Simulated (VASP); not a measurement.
Method: PBEsol GGA with spin-orbit coupling, VASP's PBE PAW potentials (set 64) (plane waves; VASP).

Input for VASP

INCAR:
```
SYSTEM = HgO
PREC = Accurate
ENCUT = 520
EDIFF = 1E-6
NELM = 100
ALGO = Normal
LREAL = .FALSE.
LASPH = .TRUE.
ISMEAR = 0
SIGMA = 0.05
GGA = PS
LMAXMIX = 6
LWAVE = .FALSE.
LCHARG = .FALSE.
LSORBIT = .TRUE.
MAGMOM = 0 0 0 0 0 0 0 0 0 0 0 0 0 0 0 0 0 0
GGA_COMPAT = .FALSE.
```

### KPOINTS_OPT
```
k-points along high-symmetry lines
5
Line-mode
Reciprocal
  0.000000   0.000000   0.000000 ! GAMMA
  0.500000   0.000000   0.000000 ! M

  0.500000   0.000000   0.000000 ! M
  0.333333   0.333333   0.000000 ! K

  0.333333   0.333333   0.000000 ! K
  0.000000   0.000000   0.000000 ! GAMMA

  0.000000   0.000000   0.000000 ! GAMMA
  0.000000   0.000000   0.500000 ! A

  0.000000   0.000000   0.500000 ! A
  0.500000   0.000000   0.500000 ! L

  0.500000   0.000000   0.500000 ! L
  0.333333   0.333333   0.500000 ! H

  0.333333   0.333333   0.500000 ! H
  0.000000   0.000000   0.500000 ! A

  0.500000   0.000000   0.500000 ! L
  0.500000   0.000000   0.000000 ! M

  0.333333   0.333333   0.500000 ! H
  0.333333   0.333333   0.000000 ! K
```

### KPOINTS
```
Automatic mesh
0
Gamma
7 7 3
0 0 0
```

File POSCAR:
```
HgO
1
    3.5974708795     0.0000000000    -0.0000000000
   -1.7987354397     3.1155009991     0.0000000000
    0.0000000000    -0.0000000000     8.7318933798
Hg O
3 3
Direct
  0.2464021810   0.2464021810   0.5000000000
  0.7535978190   1.0000000000   0.8333330000
  0.0000000000   0.7535978190   0.1666670000
  0.5340392086   0.5340392086   0.0000000000
  0.4659607914   1.0000000000   0.3333330000
  1.0000000000   0.4659607914   0.6666670000
```

POTCAR, in this order: Hg O (PBE.64 set). Program: vasp_ncl.

What VASP printed:

### OSZICAR
```
       N       E                     dE             d eps       ncg     rms          rms(c)
DAV:   1     0.499967177357E+03    0.49997E+03   -0.28436E+04  3712   0.166E+03
DAV:   2     0.151943282305E+02   -0.48477E+03   -0.46417E+03  4000   0.440E+02
DAV:   3    -0.241299107952E+02   -0.39324E+02   -0.38681E+02  4304   0.125E+02
DAV:   4    -0.249057368843E+02   -0.77583E+00   -0.77301E+00  4080   0.185E+01
DAV:   5    -0.249151940644E+02   -0.94572E-02   -0.94543E-02  4224   0.184E+00    0.263E+01
DAV:   6    -0.200950478820E+02    0.48201E+01   -0.21341E+01  5592   0.580E+01    0.175E+01
DAV:   7    -0.200935022455E+02    0.15456E-02   -0.36795E+00  3728   0.149E+01    0.108E+01
DAV:   8    -0.201268346207E+02   -0.33332E-01   -0.16123E+00  3928   0.831E+00    0.382E+00
DAV:   9    -0.200075869322E+02    0.11925E+00   -0.28616E-01  5672   0.499E+00    0.101E+00
DAV:  10    -0.200025873761E+02    0.49996E-02   -0.97358E-02  4000   0.201E+00    0.290E-01
DAV:  11    -0.200024053247E+02    0.18205E-03   -0.46992E-03  4064   0.686E-01    0.218E-01
DAV:  12    -0.200024516423E+02   -0.46318E-04   -0.58675E-04  4152   0.181E-01    0.864E-02
DAV:  13    -0.200024441693E+02    0.74730E-05   -0.43924E-05  4072   0.441E-02    0.629E-02
DAV:  14    -0.200024334163E+02    0.10753E-04   -0.14886E-04  4136   0.838E-02    0.274E-02
DAV:  15    -0.200024321184E+02    0.12980E-05   -0.88448E-06  3872   0.230E-02    0.114E-02
DAV:  16    -0.200024317971E+02    0.32128E-06   -0.68241E-07  2328   0.584E-03
   1 F= -.20002432E+02 E0= -.20002432E+02  d E =-.362585E-12  mag=    -0.0000    -0.0000     0.0000
       N       E                     dE             ncg
       N       E                     dE             ncg
```

File OUTCAR:
```
------------------------ aborting loop because EDIFF is reached ----------------------------------------
  FORCE on cell =-STRESS in cart. coord.  units (eV):
  Direction    XX          YY          ZZ          XY          YZ          ZX
  --------------------------------------------------------------------------------------
  Total       -0.1759918     -0.1759918     -0.4665437     -0.0000000     -0.0000000      0.0000000
  in kB       -2.8811742     -2.8811739     -7.6378187     -0.0000000     -0.0000000      0.0000000
  external PRESSURE =      -4.4667223 kB  Pullay stress =       0.0000000 kB
  volume of cell :       97.87
      direct lattice vectors                 reciprocal lattice vectors
     3.597470879  0.000000000  0.000000000     0.277973063  0.160487832  0.000000000
    -1.798735440  3.115500999  0.000000000     0.000000000  0.320975663  0.000000000
     0.000000000  0.000000000  8.731893380     0.000000000  0.000000000  0.114522699
  FREE ENERGIE OF THE ION-ELECTRON SYSTEM (eV)
  ---------------------------------------------------
  free  energy   TOTEN  =       -20.0024317971 eV

  energy  without entropy=      -20.0024317971  energy(sigma->0) =      -20.00243180

 Ion:    1  E_soc:     -0.5375377

 Ion:    2  E_soc:     -0.5375377

 Ion:    3  E_soc:     -0.5375377

 Ion:    4  E_soc:     -0.0001579

 Ion:    5  E_soc:     -0.0001579

 Ion:    6  E_soc:     -0.0001579
```
(Selected blocks of OUTCAR.)

Without a dispersion term in the relaxation, distances and binding between the weakly bound layers, chains or molecules are unreliable, and so is what depends on them.

The structure comes from a computed database's HgO entry (P3_121); how it stands against other phases isn't given here. It was relaxed first.
